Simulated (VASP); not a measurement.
All values below come from PBEsol GGA, VASP's PBE PAW potentials (set 64) (plane waves; VASP).

Input for VASP

**POSCAR**
```
MnB
1
    5.4805000000     0.0000000000     0.0000000000
    0.0000000000     2.9582400000     0.0000000000
    0.0000000000     0.0000000000     4.1079600000
Mn B
4 4
Direct
  0.1749100000   0.2500000000   0.8772400000
  0.8250900000   0.7500000000   0.1227600000
  0.3250900000   0.7500000000   0.3772400000
  0.6749100000   0.2500000000   0.6227600000
  0.0338400000   0.2500000000   0.3837800000
  0.9661600000   0.7500000000   0.6162200000
  0.4661600000   0.7500000000   0.8837800000
  0.5338400000   0.2500000000   0.1162200000
```

**KPOINTS**
```
Regular mesh
0
G
 3 5 4
```

**INCAR**
```
ALGO = Normal
EDIFF = 1E-6
ENCUT = 400
GGA = PS
ISIF = 2
ISMEAR = 0
ISPIN = 2
LASPH = .TRUE.
LCHARG = .FALSE.
LMAXMIX = 4
LORBIT = 11
LREAL = .FALSE.
LWAVE = .FALSE.
NELM = 100
PREC = Accurate
SIGMA = 0.272
SYSTEM = MnB
```

POTCAR, in this order: Mn_pv B (PBE.64 set). Program: vasp_std. The INCAR's line for the spin-polarised start is left out here; it sets a ferromagnetic start, with 4 μB on each Mn and 0 on each B.

### Question
What will the output report for the number of irreducible k-points (NKPTS), largest plane-wave count, number of space-group operations, FFT grid (NGX, NGY, NGZ)?

### Answer

| Item | Value |
|---|---|
| number of irreducible k-points (NKPTS) | 18 |
| largest plane-wave count | 1217 |
| number of space-group operations | 8 |
| FFT grid (NGX, NGY, NGZ) | 36 × 20 × 28 |

The structure comes from a computed database's MnB entry; how it stands against other phases isn't given here. The cell was not relaxed at this level. The k-mesh is coarse (spacing up to 0.42 per Å, 2π included), so energies and moments from this run may not be converged in it.
